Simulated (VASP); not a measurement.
OSZICAR of a VASP run on BaTiO3 (space group Pm-3m):

**OSZICAR**
```
       N       E                     dE             d eps       ncg     rms          rms(c)
DAV:   1     0.380823915800E+03    0.38082E+03   -0.17862E+04   480   0.145E+03
DAV:   2    -0.153832498909E+02   -0.39621E+03   -0.38697E+03   616   0.422E+02
DAV:   3    -0.498906642716E+02   -0.34507E+02   -0.34478E+02   600   0.132E+02
DAV:   4    -0.511297136361E+02   -0.12390E+01   -0.12385E+01   704   0.237E+01
DAV:   5    -0.511668415713E+02   -0.37128E-01   -0.37125E-01   616   0.326E+00    0.219E+01
DAV:   6    -0.402555455703E+02    0.10911E+02   -0.76681E+01   728   0.719E+01    0.101E+01
DAV:   7    -0.401891417526E+02    0.66404E-01   -0.12941E+01   584   0.254E+01    0.592E+00
DAV:   8    -0.399523890142E+02    0.23675E+00   -0.10212E+00   600   0.915E+00    0.274E+00
DAV:   9    -0.399729888003E+02   -0.20600E-01   -0.31187E-01   648   0.426E+00    0.130E+00
DAV:  10    -0.399583473616E+02    0.14641E-01   -0.87045E-02   592   0.304E+00    0.415E-01
DAV:  11    -0.399567312066E+02    0.16162E-02   -0.84103E-03   656   0.690E-01    0.701E-02
DAV:  12    -0.399569363796E+02   -0.20517E-03   -0.12284E-03   688   0.225E-01    0.106E-01
DAV:  13    -0.399567740077E+02    0.16237E-03   -0.11685E-03   576   0.304E-01    0.278E-02
DAV:  14    -0.399567685521E+02    0.54555E-05   -0.68603E-05   528   0.750E-02    0.696E-03
DAV:  15    -0.399567686913E+02   -0.13920E-06   -0.80552E-06   656   0.222E-02
   1 F= -.39956769E+02 E0= -.39956769E+02  d E =-.199683E-85
```

Q: Which electronic solver shows in the log?

A: It is blocked Davidson (ALGO = Normal, or the opening steps of other solvers). The INCAR had ALGO = Normal.

Q: Can the final energy be trusted as converged?

A: The electronic loop converged, which doesn't show that the energy is converged with the k-mesh or cutoff. It stopped with EDIFF = 1E-6, NELM = 100 (PBE GGA, plane waves, VASP's PBE PAW potentials (set 64)).

The structure is a computed database's cubic BaTiO3 entry with its cell scaled (a = 4.092 Å here, stretched at this level); how it stands against other phases isn't given here. The cell was not relaxed at this level. The run is one of a series of settings (KPOINTS 4×4×4 Γ-centred mesh against the base run), some of them coarse on purpose.
